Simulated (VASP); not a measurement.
These are PBE GGA, VASP's PBE PAW potentials (set 64) (plane waves; VASP) values and carry that method's errors.

VASP input:

**INCAR**
```
! general
SYSTEM =Nb
PREC   =Accurate
ENCUT  =480
LREAL  =.False.
LASPH  =.True.

! electronic loop
EDIFF  =1E-7
NELM   =100
ALGO   =Normal
LMAXMIX=4

! smearing
ISMEAR =1
SIGMA  =0.1

! functional
GGA    =PE

! ions
ISIF   =2

! output
LWAVE  =.False.
LCHARG =.False.
```

KPOINTS:
```
Automatic mesh
0
Gamma
 14 14 14
```

File POSCAR:
```
Nb
1
   -1.6526994059     1.6279089149     1.6279089149
    1.6526994059    -1.6279089149     1.6279089149
    1.6526994059     1.6279089149    -1.6279089149
Nb
1
Direct
  0.0000000000   0.0000000000   0.0000000000
```

POTCAR, in this order: Nb_sv (PBE.64 set). Program: vasp_std.

Question: Estimate the energy per atom (σ→0), pressure, band gap (on the k-mesh).

Answer: 
```json
{
 "energy per atom (σ→0)": "-10.199 eV/atom",
 "band gap (on the k-mesh)": "none (metal, semimetal or under 0.01 eV)",
 "pressure": "5.82 GPa"
}
```

OSZICAR:
```
...
DAV:   8    -0.101986760832E+02   -0.54638E-02   -0.12560E-02  5678   0.171E+00    0.529E-02
DAV:   9    -0.101987145423E+02   -0.38459E-04   -0.11386E-03  8330   0.357E-01    0.478E-02
DAV:  10    -0.101987318305E+02   -0.17288E-04   -0.28512E-05  5864   0.809E-02    0.191E-02
DAV:  11    -0.101987237072E+02    0.81234E-05   -0.70310E-06  5430   0.535E-02    0.329E-03
DAV:  12    -0.101987235289E+02    0.17823E-06   -0.21037E-07  4862   0.693E-03    0.162E-03
DAV:  13    -0.101987233379E+02    0.19108E-06   -0.50399E-08  2898   0.312E-03    0.460E-04
DAV:  14    -0.101987233270E+02    0.10872E-07   -0.13916E-08  2766   0.204E-03
   1 F= -.10198723E+02 E0= -.10198788E+02  d E =0.192655E-03
```

The compound is Nb in the bcc structure. This cell was strained or had an atom moved on purpose.
